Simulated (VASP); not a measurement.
Output of a VASP run:

File OSZICAR:
```
...
DAV:   2    -0.694848718764E+02    0.18573E+01   -0.19668E+01   991   0.262E+01    0.423E+00
DAV:   3    -0.691954494030E+02    0.28942E+00   -0.12901E+00  1005   0.644E+00    0.127E+00
DAV:   4    -0.691861460288E+02    0.93034E-02   -0.19146E-01  1018   0.149E+00    0.578E-01
DAV:   5    -0.691840052560E+02    0.21408E-02   -0.26066E-02  1070   0.978E-01    0.304E-01
DAV:   6    -0.691848091227E+02   -0.80387E-03   -0.15420E-03  1118   0.219E-01    0.739E-02
DAV:   7    -0.691848381537E+02   -0.29031E-04   -0.32424E-04  1115   0.839E-02    0.218E-02
DAV:   8    -0.691848377031E+02    0.45055E-06   -0.35619E-05   996   0.288E-02    0.110E-02
DAV:   9    -0.691848387584E+02   -0.10553E-05   -0.37724E-06   808   0.114E-02    0.269E-03
DAV:  10    -0.691848386333E+02    0.12517E-06   -0.51863E-07   551   0.403E-03
   3 F= -.62978166E+02 E0= -.62978163E+02  d E =-.263545E-01
       N       E                     dE             d eps       ncg     rms          rms(c)
DAV:   1    -0.691829364268E+02    0.19023E-02   -0.25414E-03   992   0.394E-01    0.119E-01
DAV:   2    -0.691828139054E+02    0.12252E-03   -0.10837E-03   997   0.200E-01    0.351E-02
DAV:   3    -0.691828009224E+02    0.12983E-04   -0.66241E-05  1009   0.467E-02    0.911E-03
DAV:   4    -0.691828013837E+02   -0.46130E-06   -0.10522E-05   932   0.119E-02    0.311E-03
DAV:   5    -0.691828015286E+02   -0.14498E-06   -0.75666E-07   527   0.525E-03
   4 F= -.62978171E+02 E0= -.62978168E+02  d E =-.263589E-01
       N       E                     dE             d eps       ncg     rms          rms(c)
DAV:   1    -0.691767218151E+02    0.60796E-02   -0.63103E-01  1147   0.907E+00    0.223E-01
DAV:   2    -0.691799207797E+02   -0.31990E-02   -0.40133E-02   952   0.139E+00    0.799E-02
DAV:   3    -0.691799169927E+02    0.37870E-05   -0.54664E-04  1233   0.137E-01    0.480E-02
DAV:   4    -0.691798968319E+02    0.20161E-04   -0.11423E-04  1016   0.486E-02    0.139E-02
DAV:   5    -0.691798954553E+02    0.13766E-05   -0.16518E-05  1043   0.246E-02    0.116E-02
DAV:   6    -0.691798957481E+02   -0.29284E-06   -0.11095E-06   560   0.712E-03
   5 F= -.62980070E+02 E0= -.62980068E+02  d E =-.189991E-02
       N       E                     dE             d eps       ncg     rms          rms(c)
DAV:   1    -0.691643746841E+02    0.15521E-01   -0.17087E+00  1147   0.149E+01    0.370E-01
DAV:   2    -0.691730211007E+02   -0.86464E-02   -0.10884E-01   952   0.228E+00    0.131E-01
DAV:   3    -0.691730132600E+02    0.78406E-05   -0.14842E-03  1233   0.226E-01    0.790E-02
DAV:   4    -0.691729585151E+02    0.54745E-04   -0.30941E-04  1016   0.799E-02    0.223E-02
DAV:   5    -0.691729548275E+02    0.36876E-05   -0.42693E-05  1043   0.394E-02    0.191E-02
DAV:   6    -0.691729552410E+02   -0.41350E-06   -0.32307E-06   827   0.118E-02
   6 F= -.62981031E+02 E0= -.62981027E+02  d E =-.286039E-02
       N       E                     dE             d eps       ncg     rms          rms(c)
DAV:   1    -0.691738917593E+02   -0.93693E-03   -0.31073E-02  1147   0.201E+00    0.485E-02
DAV:   2    -0.691740493011E+02   -0.15754E-03   -0.19610E-03   952   0.307E-01    0.179E-02
DAV:   3    -0.691740491724E+02    0.12866E-06   -0.26505E-05  1217   0.301E-02    0.106E-02
DAV:   4    -0.691740481273E+02    0.10452E-05   -0.54636E-06   909   0.108E-02    0.322E-03
DAV:   5    -0.691740479714E+02    0.15587E-06   -0.82128E-07   509   0.611E-03
   7 F= -.62981059E+02 E0= -.62981056E+02  d E =-.288880E-02
```

**OUTCAR**
```
------------------------ aborting loop because EDIFF is reached ----------------------------------------
  FORCE on cell =-STRESS in cart. coord.  units (eV):
  Direction    XX          YY          ZZ          XY          YZ          ZX
  --------------------------------------------------------------------------------------
  Total        6.2230372      6.2230372      6.2230372      0.0000000      0.0000000      0.0000000
  in kB      100.4852035    100.4852035    100.4852035      0.0000000      0.0000000      0.0000000
  external PRESSURE =       0.4852035 kB  Pullay stress =     100.0000000 kB
  volume of cell :       99.22
      direct lattice vectors                 reciprocal lattice vectors
     4.629530555  0.000000000 -0.000000000     0.216004623  0.000000000  0.000000000
    -0.000000000  4.629530555 -0.000000000     0.000000000  0.216004623  0.000000000
    -0.000000000 -0.000000000  4.629530555     0.000000000  0.000000000  0.216004623
 POSITION                                       TOTAL-FORCE (eV/Angst)
 -----------------------------------------------------------------------------------
      0.74156      1.57321      3.05633         0.009622     -0.009622      0.009622
      3.05633      0.74156      1.57321         0.009622      0.009622     -0.009622
      3.88797      3.88797      3.88797        -0.009622     -0.009622     -0.009622
      1.57321      3.05633      0.74156        -0.009622      0.009622      0.009622
      4.00747      2.93682      1.69271        -0.005792      0.005792     -0.005792
      1.69271      4.00747      2.93682        -0.005792     -0.005792      0.005792
      0.62206      0.62206      0.62206         0.005792      0.005792      0.005792
      2.93682      1.69271      4.00747         0.005792     -0.005792     -0.005792
 -----------------------------------------------------------------------------------
    total drift:                               -0.000000     -0.000000     -0.000000
  FREE ENERGIE OF THE ION-ELECTRON SYSTEM (eV)
  ---------------------------------------------------
  free  energy   TOTEN  =       -69.1740479714 eV

  energy  without entropy=      -69.1740409003  energy(sigma->0) =      -69.17404444
  enthalpy is  TOTEN    =       -62.9810593515 eV   P V=        6.1929886199

 reached required accuracy - stopping structural energy minimisation
```
(Selected blocks of OUTCAR.)

File POSCAR:
```
RuSi
1
    4.6583393756     0.0000000000     0.0000000000
    0.0000000000     4.6583393756     0.0000000000
    0.0000000000     0.0000000000     4.6583393756
Si Ru
4 4
Direct
  0.1608850911   0.3391149089   0.6608850911
  0.6608850911   0.1608850911   0.3391149089
  0.8391149089   0.8391149089   0.8391149089
  0.3391149089   0.6608850911   0.1608850911
  0.8669687087   0.6330312913   0.3669687087
  0.3669687087   0.8669687087   0.6330312913
  0.1330312913   0.1330312913   0.1330312913
  0.6330312913   0.3669687087   0.8669687087
```

Problem. Write an INCAR and KPOINTS that could have produced this output.

Solution. This is not unique; one that fits is the input of the run itself, PBEsol GGA, plane waves, VASP's PBE PAW potentials (set 64).

**KPOINTS**
```
Automatic mesh
0
G
5 5 5
```

### INCAR
```
ALGO = Normal
EDIFF = 1E-6
EDIFFG = -0.02
ENCUT = 500
GGA = PS
IBRION = 2
ISIF = 3
ISMEAR = 0
LASPH = .TRUE.
LCHARG = .FALSE.
LMAXMIX = 4
LREAL = .FALSE.
LWAVE = .FALSE.
NELM = 100
NSW = 40
PREC = Accurate
PSTRESS = 100
SIGMA = 0.05
SYSTEM = RuSi
```

POTCAR, in this order: Si Ru_pv (PBE.64 set). Program: vasp_std.

The compound is RuSi in the B20 structure. This run relaxes it under an external pressure of 10 GPa. Symmetry was kept, so distortions that lower it aren't found.
